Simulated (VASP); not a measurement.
Output of a VASP run:

### OSZICAR
```
       N       E                     dE             d eps       ncg     rms          rms(c)
DAV:   1     0.979353937323E+02    0.97935E+02   -0.62055E+03   802   0.120E+03
DAV:   2    -0.495376644084E+01   -0.10289E+03   -0.96678E+02  1174   0.337E+02
DAV:   3    -0.142841915890E+02   -0.93304E+01   -0.92207E+01  1191   0.990E+01
DAV:   4    -0.144158492823E+02   -0.13166E+00   -0.13144E+00  1207   0.106E+01
DAV:   5    -0.144169253502E+02   -0.10761E-02   -0.10758E-02  1176   0.862E-01    0.157E+01
DAV:   6    -0.125670499131E+02    0.18499E+01   -0.13037E+01  1219   0.295E+01    0.158E+01
DAV:   7    -0.124840499066E+02    0.83000E-01   -0.53846E-01  1180   0.704E+00    0.944E+00
DAV:   8    -0.125065804171E+02   -0.22531E-01   -0.82064E-02  1186   0.391E+00    0.647E-01
DAV:   9    -0.125065061536E+02    0.74264E-04   -0.40096E-03   981   0.597E-01    0.111E-01
DAV:  10    -0.125073263820E+02   -0.82023E-03   -0.10927E-03   863   0.360E-01    0.106E-01
DAV:  11    -0.125073443302E+02   -0.17948E-04   -0.72244E-05  1185   0.104E-01    0.403E-02
DAV:  12    -0.125073538208E+02   -0.94906E-05   -0.28024E-05   875   0.509E-02    0.256E-03
DAV:  13    -0.125073540841E+02   -0.26325E-06   -0.13597E-06  1116   0.131E-02    0.125E-03
DAV:  14    -0.125073542199E+02   -0.13585E-06   -0.12219E-07   893   0.333E-03    0.570E-04
DAV:  15    -0.125073542349E+02   -0.14970E-07   -0.33350E-08   493   0.215E-03
   1 F= -.12507354E+02 E0= -.12507354E+02  d E =-.155628E-10
```

OUTCAR:
```
------------------------ aborting loop because EDIFF is reached ----------------------------------------
  FORCE on cell =-STRESS in cart. coord.  units (eV):
  Direction    XX          YY          ZZ          XY          YZ          ZX
  --------------------------------------------------------------------------------------
  Total        0.0029074      0.0029074      0.0029074      0.0000000      0.0000000     -0.0000000
  in kB        0.1472767      0.1472767      0.1472767      0.0000000      0.0000000     -0.0000000
  external PRESSURE =       0.1472767 kB  Pullay stress =       0.0000000 kB
  volume of cell :       31.63
      direct lattice vectors                 reciprocal lattice vectors
     0.000000000  2.510071844  2.510071844    -0.199197486  0.199197486  0.199197486
     2.510071844  0.000000000  2.510071844     0.199197486 -0.199197486  0.199197486
     2.510071844  2.510071844  0.000000000     0.199197486  0.199197486 -0.199197486
  FREE ENERGIE OF THE ION-ELECTRON SYSTEM (eV)
  ---------------------------------------------------
  free  energy   TOTEN  =       -12.5073542349 eV

  energy  without entropy=      -12.5073542349  energy(sigma->0) =      -12.50735423
```
(Selected blocks of OUTCAR.)

**POSCAR**
```
EuO
1
    0.0000000000     2.5100718439     2.5100718439
    2.5100718439     0.0000000000     2.5100718439
    2.5100718439     2.5100718439     0.0000000000
Eu O
1 1
Direct
  0.0000000000   0.0000000000   0.0000000000
  0.5000000000   0.5000000000   0.5000000000
```

### Question
Reconstruct the remaining input files.

### Answer
This is not unique; one that fits is the input of the run itself, revPBE GGA, plane waves, VASP's PBE PAW potentials (set 64).

INCAR:
```
! general
SYSTEM  = EuO
PREC    = Accurate
ENCUT   = 520
LREAL   = .FALSE.   ! projection in real space or not
LASPH   = .TRUE.   ! aspherical one-centre terms

! electronic loop
EDIFF   = 1E-7
NELM    = 100   ! most electronic steps
ALGO    = Normal
LMAXMIX = 6

! smearing
ISMEAR  = 0   ! Gaussian
SIGMA   = 0.05

! functional
GGA     = RE

! ions
ISIF    = 2

! output
LWAVE   = .FALSE.
LCHARG  = .FALSE.
```

KPOINTS:
```
Automatic mesh
0
Gamma
9 9 9
0 0 0
```

POTCAR, in this order: Eu_2 O (PBE.64 set). Program: vasp_std.

The 4f electrons are frozen in the core of the lanthanide potential, so 4f levels, which can set the real gap, and their magnetism are missing.

The compound is EuO in the rock salt structure. It was relaxed first, which changed the volume by -7 %.
